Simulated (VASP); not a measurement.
# YIn (Pm-3m) in VASP: single point with PBEsol

Aim: the single point of YIn with PBEsol.

Everything below comes from runs of VASP 6.6.1. Logs are shortened: lines on timing, memory, paths and dates and some standing lists are left out, and cuts for length are marked.

## (1) The cell of the first run

It takes space group Pm-3m (No. 221, cubic). The conventional cell has a = 3.705 Å, b = 3.705 Å, c = 3.705 Å, α = 90.00°, β = 90.00°, γ = 90.00°. Y (site symmetry m-3m) has 8 In at 3.21 Å and 6 Y at 3.71 Å within 4.2 Å. Within 4.2 Å of In (site symmetry m-3m) lie 8 Y at 3.21 Å and 6 In at 3.71 Å.

## (2) Single point, PBEsol (25.44 Å³/atom)

INCAR reads:

```
PREC = Accurate
ENCUT = 520
EDIFF = 1E-6
ISMEAR = 0
SIGMA = 0.05
LREAL = False
LASPH = True
NELM = 60
ALGO = Normal
ISIF = 2
LWAVE = False
LCHARG = False
GGA = PS
NBANDS = 19
```

KPOINTS reads:

```
regular mesh
0
Gamma
  10 10 10
```

POSCAR reads:

```
YIn
1.0
    3.7053621481      0.0000000000      0.0000000000
    0.0000000000      3.7053621481      0.0000000000
    0.0000000000      0.0000000000      3.7053621481
Y In
1 1
Direct
    0.0000000000      0.0000000000      0.0000000000
    0.5000000000      0.5000000000      0.5000000000
```

Potentials or basis: VASP PAW PBE potentials, release 64 (Y_sv, In_d).

The run is started by

```sh
cat potpaw_PBE.64/Y_sv/POTCAR potpaw_PBE.64/In_d/POTCAR > POTCAR
mpirun -np 1 vasp_std > vasp.out
```

OUTCAR:

```text
PREC = Accurate
   ENCUT = 520
   EDIFF = 1E-6
   ISMEAR = 0
   LREAL = False
   LASPH = True
   NELM = 60
   ISIF = 2
   GGA = PS

 ion  position               nearest neighbor table
   1  0.000  0.000  0.000-   2 3.21   2 3.21   2 3.21   2 3.21   2 3.21   2 3.21   2 3.21   2 3.21

   2  0.500  0.500  0.500-   1 3.21   1 3.21   1 3.21   1 3.21   1 3.21   1 3.21   1 3.21   1 3.21

  LATTYP: Found a simple cubic cell.
 ALAT       =     3.7053621481

  Lattice vectors:

 A1 = (   3.7053621481,   0.0000000000,   0.0000000000)
 A2 = (   0.0000000000,   3.7053621481,   0.0000000000)
 A3 = (   0.0000000000,   0.0000000000,   3.7053621481)

Analysis of symmetry for initial positions (statically):
=====================================================================
 Subroutine PRICEL returns:
 Original cell was already a primitive cell.

 Routine SETGRP: Setting up the symmetry group for a
 simple cubic supercell.

 Subroutine GETGRP returns: Found 48 space group operations
 (whereof 48 operations were pure point group operations)
 out of a pool of 48 trial point group operations.

The static configuration has the point symmetry O_h .

Analysis of symmetry for dynamics (positions and initial velocities):
=====================================================================
 Subroutine PRICEL returns:
 Original cell was already a primitive cell.

 Routine SETGRP: Setting up the symmetry group for a
 simple cubic supercell.

 Subroutine GETGRP returns: Found 48 space group operations
 (whereof 48 operations were pure point group operations)
 out of a pool of 48 trial point group operations.

The dynamic configuration has the point symmetry O_h .

 Subroutine INISYM returns: Found 48 space group operations
 (whereof 48 operations are pure point group operations),
 and found     1 'primitive' translations

----------------------------------------------------------------------------------------

                                     Primitive cell

  volume of cell :      50.8735

  direct lattice vectors                    reciprocal lattice vectors
     3.705362148  0.000000000  0.000000000     0.269879154  0.000000000  0.000000000
     0.000000000  3.705362148  0.000000000     0.000000000  0.269879154  0.000000000
     0.000000000  0.000000000  3.705362148     0.000000000  0.000000000  0.269879154

  length of vectors
     3.705362148  3.705362148  3.705362148     0.269879154  0.269879154  0.269879154

  position of ions in fractional coordinates (direct lattice)
     0.000000000  0.000000000  0.000000000
     0.500000000  0.500000000  0.500000000

  ion indices of the primitive-cell ions
   primitive index   ion index
                 1           1
                 2           2

----------------------------------------------------------------------------------------

 KPOINTS: regular mesh

Automatic generation of k-mesh.
 Grid dimensions read from file:
 generate k-points for:   10   10   10

 Generating k-lattice:

  Cartesian coordinates                     Fractional coordinates (reciprocal lattice)
     0.026987915  0.000000000  0.000000000     0.100000000  0.000000000  0.000000000
     0.000000000  0.026987915  0.000000000     0.000000000  0.100000000  0.000000000
     0.000000000  0.000000000  0.026987915     0.000000000  0.000000000  0.100000000

  Length of vectors
     0.026987915  0.026987915  0.026987915

  Shift w.r.t. Gamma in fractional coordinates (k-lattice)
     0.000000000  0.000000000  0.000000000

 Subroutine IBZKPT returns following result:
 ===========================================

 Found     56 irreducible k-points:

 Following reciprocal coordinates:
            Coordinates               Weight
  0.000000  0.000000  0.000000      1.000000
  0.100000  0.000000  0.000000      6.000000
  0.200000  0.000000  0.000000      6.000000
  0.300000  0.000000  0.000000      6.000000
  0.400000  0.000000  0.000000      6.000000
  0.500000  0.000000  0.000000      3.000000
[... 16 lines left out ...]
  0.200000  0.100000  0.100000     24.000000
  0.300000  0.100000  0.100000     24.000000
 [... further k-points ...]
   k-points           NKPTS =     56   k-points in BZ     NKDIM =     56   number of bands    NBANDS=     19
   number of dos      NEDOS =    301   number of ions     NIONS =      2
   total plane-waves  NPLWV =  21952
   dimension x,y,z NGX =    28 NGY =   28 NGZ =   28
   dimension x,y,z NGXF=    56 NGYF=   56 NGZF=   56
   ions per type =               1   1
   NGX,Y,Z   is equivalent  to a cutoff of  12.56, 12.56, 12.56 a.u.
   NGXF,Y,Z  is equivalent  to a cutoff of  25.13, 25.13, 25.13 a.u.
 SYSTEM =  unknown system
   PREC   = accura    normal or accurate (medium, high low for compatibility)
   ISTART =      0    job   : 0-new  1-cont  2-samecut
   ICHARG =      2    charge: 1-file 2-atom 10-const
   ISPIN  =      1    spin polarized calculation?
   LNONCOLLINEAR =      F non collinear calculations
   LSORBIT =      F    spin-orbit coupling
   LASPH  =      T    aspherical Exc in radial PAW
   ENCUT  =  520.0 eV  38.22 Ry    6.18 a.u.   6.89  6.89  6.89*2*pi/ulx,y,z
   NELM   =     60;   NELMIN=  2; NELMDL= -5     # of ELM steps
   EDIFF  = 0.1E-05   stopping-criterion for ELM
   LREAL  =      F    real-space projection
   EDIFFG = 0.1E-04   stopping-criterion for IOM
   NSW    =      0    number of steps for IOM
   IBRION =     -1    ionic relax: 0-MD 1-quasi-New 2-CG
   NFREE  =      0    steps in history (QN), initial steepest desc. (CG)
   ISIF   =      2    stress and relaxation
   ISYM   =      2    0-nonsym 1-usesym 2-fastsym
   POTIM  = 0.5000    time-step for ionic-motion
   TEBEG  =    0.0;   TEEND  =   0.0 temperature during run
   PSTRESS=    0.0 pullay stress
   NELECT =      24.0000    total number of electrons
   NUPDOWN=      -1.0000    fix difference up-down
   EMIN   =  10.00;   EMAX   =-10.00  energy-range for DOS
   EFERMI =   0.00;   METHOD = LEGACY
   ISMEAR =     0;   SIGMA  =   0.05  broadening in eV -4-tet -1-fermi 0-gaus
   EFERMI_NEDOS =   21; number of points for ismear=-14 and -15
   IALGO  =     38    algorithm
   IMIX   =      4    mixing-type and parameters
     AMIX     =   0.40;   BMIX     =  1.00
     AMIX_MAG =   1.60;   BMIX_MAG =  1.00
  volume/ion in A,a.u.               =      25.44       171.66
  Fermi-wavevector in a.u.,A,eV,Ry     =   1.274426  2.408316 22.098057  1.624161
  Thomas-Fermi vector in A             =   2.407195
   LORBIT       =      0    0 simple, 1 ext, 2 COOP (PROOUT), +10 PAW based schemes
   GGA     = PS    functional components
   LHFCALC =     F    Hartree Fock is set to
   AEXX    =    0.0000 exact exchange contribution
   IVDW    =     0    specifies the selected vdW correction
   LEPSILON=     F    determine dielectric tensor
   LRPA    =     F    only Hartree local field effects (RPA)
 non-spin polarized calculation
 Gauss-broadening in eV      SIGMA  =   0.05
  energy-cutoff  :      520.00
  volume of cell :       50.87
 maximum number of plane-waves:      1406
 NGX is ok and might be reduce to    28
   NGX = 13   NGY = 13   NGZ = 13

 number of electron      24.0000019 magnetization

 Free energy of the ion-electron system (eV)
  ---------------------------------------------------
  ext. energy  EPLUGINS =         0.00000000
  ---------------------------------------------------
  free energy    TOTEN  =       -10.92307718 eV

  energy without entropy =      -10.92134501  energy(sigma->0) =      -10.92221110

 E-fermi :   6.2280     XC(G=0): -10.5815

 val. band max:        6.1969420445   @ k =   0.4000   0.1000   0.1000
 cond. band min:       6.2297915809   @ k =   0.3000   0.3000   0.3000
 fundamental gap:      0.0328495365
 Fermi energy:         6.2280402422

 k-point     1 :       0.0000    0.0000    0.0000
  band No.  band energies     occupation
      1     -36.5475      2.00000
      2     -16.4893      2.00000
      3     -16.4893      2.00000
      4     -16.4893      2.00000
      5      -8.2012      2.00000
      6      -8.2012      2.00000
[... 11 lines left out ...]
     18       9.8251      0.00000
     19      13.2482      0.00000

 k-point     2 :       0.1000    0.0000    0.0000
  band No.  band energies     occupation
      1     -36.5460      2.00000
      2     -16.5148      2.00000
      3     -16.4876      2.00000
      4     -16.4876      2.00000
      5      -8.1995      2.00000
      6      -8.1865      2.00000
[... 11 lines left out ...]
     18      10.5830      0.00000
     19      13.8089      0.00000

 k-point     3 :       0.2000    0.0000    0.0000
  band No.  band energies     occupation
      1     -36.5421      2.00000
      2     -16.5807      2.00000
      3     -16.4833      2.00000
      4     -16.4833      2.00000
      5      -8.1951      2.00000
      6      -8.1480      2.00000
[... 11 lines left out ...]
     18      11.6227      0.00000
     19      14.5870      0.00000

 k-point     4 :       0.3000    0.0000    0.0000
  band No.  band energies     occupation
      1     -36.5372      2.00000
      2     -16.6608      2.00000
      3     -16.4779      2.00000
      4     -16.4779      2.00000
      5      -8.1897      2.00000
      6      -8.1107      2.00000
[... 11 lines left out ...]
     18      12.7494      0.00000
     19      13.7261      0.00000

 k-point     5 :       0.4000    0.0000    0.0000
  band No.  band energies     occupation
      1     -36.5333      2.00000
      2     -16.7244      2.00000
      3     -16.4735      2.00000
      4     -16.4735      2.00000
      5      -8.1854      2.00000
      6      -8.1162      2.00000
[... 11 lines left out ...]
     18      13.9726      0.00000
     19      13.9728      0.00000
[... 334 lines left out ...]
      2     -16.7033      2.00000
      3     -16.7033      2.00000
      4     -16.4437      2.00000
      5      -8.2130      2.00000
      6      -8.1485      2.00000
[... 11 lines left out ...]
     18      11.7938      0.00000
     19      12.2274      0.00000

 k-point    22 :       0.1000    0.1000    0.1000
  band No.  band energies     occupation
      1     -36.5430      2.00000
      2     -16.5154      2.00000
      3     -16.5086      2.00000
      4     -16.5086      2.00000
      5      -8.1770      2.00000
      6      -8.1770      2.00000
[... 11 lines left out ...]
     18      10.8456      0.00000
     19      15.0946      0.00000

 k-point    23 :       0.2000    0.1000    0.1000
  band No.  band energies     occupation
      1     -36.5391      2.00000
      2     -16.5759      2.00000
      3     -16.5068      2.00000
      4     -16.5040      2.00000
      5      -8.1735      2.00000
      6      -8.1389      2.00000
[... 11 lines left out ...]
     18      11.6514      0.00000
     19      15.1692      0.00000

 k-point    24 :       0.3000    0.1000    0.1000
  band No.  band energies     occupation
      1     -36.5343      2.00000
      2     -16.6542      2.00000
      3     -16.4996      2.00000
      4     -16.4984      2.00000
      5      -8.1691      2.00000
      6      -8.1239      2.00000
[... 11 lines left out ...]
     18      12.7018      0.00000
     19      14.3693      0.00000

 [... further k-points ...]

------------------------ aborting loop because EDIFF is reached ----------------------------------------

  FORCE on cell =-STRESS in cart. coord.  units (eV):
  Direction    XX          YY          ZZ          XY          YZ          ZX
  --------------------------------------------------------------------------------------
  -------------------------------------------------------------------------------------
  Total       -0.0161199     -0.0161199     -0.0161199      0.0000000     -0.0000000      0.0000000
  in kB       -0.5076702     -0.5076702     -0.5076702      0.0000000     -0.0000000      0.0000000
  external PRESSURE =      -0.5076702 kB  Pullay stress =       0.0000000 kB

 VOLUME and BASIS-vectors are now :
 -----------------------------------------------------------------------------
  energy-cutoff  :      520.00
  volume of cell :       50.87
      direct lattice vectors                 reciprocal lattice vectors
     3.705362148  0.000000000  0.000000000     0.269879154  0.000000000  0.000000000
     0.000000000  3.705362148  0.000000000     0.000000000  0.269879154  0.000000000
     0.000000000  0.000000000  3.705362148     0.000000000  0.000000000  0.269879154

 POSITION                                       TOTAL-FORCE (eV/Angst)
 -----------------------------------------------------------------------------------
      0.00000      0.00000      0.00000         0.000000      0.000000      0.000000
      1.85268      1.85268      1.85268         0.000000      0.000000      0.000000
 -----------------------------------------------------------------------------------
    total drift:                                0.000000      0.000000      0.000000

  FREE ENERGIE OF THE ION-ELECTRON SYSTEM (eV)
  ---------------------------------------------------
  free  energy   TOTEN  =       -10.9230771846 eV

  energy  without entropy=      -10.9213450061  energy(sigma->0) =      -10.92221110
```

Wall time 42 s (1 thread of Oxide Virtual Turin-like, shared host); peak memory 0.17 GiB.

What came out:

* Free energy: -10.9231 eV
* Pressure: -0.1 GPa
* Band gap on the k mesh: zero (bands 12 and 13 overlap by 2.66 eV)

Levels at points of the mesh, in eV from the Fermi level:
```
           k point  band 9  band 10  band 11  band 12  band 13  band 14  band 15  band 16
(0.00, 0.00, 0.00)  -14.32    -8.27    -0.39    -0.39     3.07     3.07     3.07     3.60
(0.50, 0.00, 0.00)  -14.27    -5.79    -4.25     0.05     0.61     0.61     3.63     4.76
(0.50, 0.50, 0.00)  -14.19    -5.36    -1.50    -1.50    -0.42     2.21     2.21     4.88
(0.50, 0.50, 0.50)  -14.19    -2.65    -2.65    -2.65    -2.51     3.91     3.91     3.91
```

Caveat: the PAW data sets were made with another functional, which shifts forces and pressure a little; spin-orbit coupling is left out, which moves the levels of the heavy elements.

The gap in the log of VASP goes by the Fermi energy; the results here count the filled bands.